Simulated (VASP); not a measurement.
Calculation: PBEsol GGA, VASP's PBE PAW potentials (set 64) (plane waves; VASP).

VASP ran on this input.

KPOINTS:
```
k-points along high-symmetry lines
10
Line-mode
Reciprocal
  0.000000   0.000000   0.000000 ! GAMMA
  0.500000   0.000000   0.000000 ! M

  0.500000   0.000000   0.000000 ! M
  0.333333   0.333333   0.000000 ! K

  0.333333   0.333333   0.000000 ! K
  0.000000   0.000000   0.000000 ! GAMMA

  0.000000   0.000000   0.000000 ! GAMMA
  0.000000   0.000000   0.500000 ! A

  0.000000   0.000000   0.500000 ! A
  0.500000   0.000000   0.500000 ! L

  0.500000   0.000000   0.500000 ! L
  0.333333   0.333333   0.500000 ! H

  0.333333   0.333333   0.500000 ! H
  0.000000   0.000000   0.500000 ! A

  0.500000   0.000000   0.500000 ! L
  0.500000   0.000000   0.000000 ! M

  0.333333   0.333333   0.500000 ! H
  0.333333   0.333333   0.000000 ! K
```

**INCAR**
```
ALGO=Normal
EDIFF=1E-7
ENCUT=400
GGA=PS
ICHARG=11
ISMEAR=0
LASPH=.TRUE.
LCHARG=.FALSE.
LMAXMIX=6
LORBIT=11
LREAL=.FALSE.
LWAVE=.FALSE.
NELM=100
PREC=Accurate
SIGMA=0.05
SYSTEM=TaSb
```

### POSCAR
```
TaSb
15.3515550
  0.2281963788   0.0000000000   0.0000000000
 -0.1140981894   0.1976238669   0.0000000000
  0.0000000000   0.0000000000   0.5000000056
Ta Sb
2 2
direct
  0.0000000000   0.0000000000   0.0000000000
  0.0000000000   0.0000000000   0.5000000000
  0.3333330000   0.6666670000   0.2500000000
  0.6666670000   0.3333330000   0.7500000000
```

POTCAR, in this order: Ta_pv Sb (PBE.64 set). Program: vasp_std. Read from the step before: CHGCAR.

Output of the run:

OSZICAR:
```
       N       E                     dE             d eps       ncg     rms          rms(c)
DAV:   1     0.209857747349E+03    0.20986E+03   -0.13965E+04  4120   0.121E+03
DAV:   2    -0.228639692362E+02   -0.23272E+03   -0.22648E+03  4364   0.328E+02
DAV:   3    -0.328821370664E+02   -0.10018E+02   -0.94148E+01  4560   0.609E+01
DAV:   4    -0.332305934070E+02   -0.34846E+00   -0.32801E+00  4584   0.979E+00
DAV:   5    -0.332413935353E+02   -0.10800E-01   -0.10705E-01  4664   0.162E+00
DAV:   6    -0.332416559772E+02   -0.26244E-03   -0.26221E-03  4540   0.273E-01
DAV:   7    -0.332416660528E+02   -0.10076E-04   -0.10074E-04  4728   0.514E-02
DAV:   8    -0.332416663493E+02   -0.29647E-06   -0.29647E-06  4576   0.106E-02
DAV:   9    -0.332416663613E+02   -0.11952E-07   -0.12025E-07  3088   0.237E-03
   1 F= -.33241666E+02 E0= -.33240394E+02  d E =-.254396E-02
```

**OUTCAR**
```
 val. band max:        8.6464531566   @ k =   0.1111   0.1111   0.5000

 cond. band min:       8.6873208073   @ k =   0.2593   0.2593   0.0000



 k-point     1 :       0.0000    0.0000    0.0000
  band No.  band energies     occupation
      1     -26.4293      2.00000
      2     -26.3699      2.00000
      3     -26.1733      2.00000
      4     -26.1732      2.00000
      5     -26.1685      2.00000
      6     -26.1685      2.00000
      7      -4.2396      2.00000
      8      -2.4271      2.00000
      9       1.0277      2.00000
     10       5.5789      2.00000
     11       6.6616      2.00000
     12       6.6616      2.00000
     13       6.9915      2.00000
     14       8.2582      2.00000
     15       8.2582      2.00000
     16       8.7311      0.18375
     17       8.7311      0.18371
     18       9.1524      0.00000
     19       9.6569      0.00000
     20       9.6569      0.00000

 k-point     2 :       0.0556    0.0000    0.0000
  band No.  band energies     occupation
      1     -26.4282      2.00000
      2     -26.3690      2.00000
      3     -26.1785      2.00000
      4     -26.1745      2.00000
      5     -26.1736      2.00000
      6     -26.1697      2.00000
      7      -4.1832      2.00000
      8      -2.4013      2.00000
      9       1.0992      2.00000
     10       5.6213      2.00000
     11       6.5595      2.00000
     12       6.6794      2.00000
     13       6.7890      2.00000
     14       8.3143      2.00000
     15       8.3145      2.00000
     16       8.5555      1.99973
     17       8.6236      1.91337
     18       9.1754      0.00000
     19       9.6448      0.00000
     20       9.7858      0.00000

 k-point     3 :       0.1111    0.0000    0.0000
  band No.  band energies     occupation
      1     -26.4250      2.00000
      2     -26.3664      2.00000
      3     -26.1933      2.00000
      4     -26.1880      2.00000
      5     -26.1782      2.00000
      6     -26.1730      2.00000
...
```

The density is held fixed in this step, so its total energy and stress have no physical meaning. Unless said otherwise, spin-orbit coupling is left out, though it shifts the bands of the heavy elements here.

The structure was generated: TaSb was put into the NiAs type type (P6_3/mmc), which need not be its known phase. It was relaxed first, which changed the volume by -43 %.
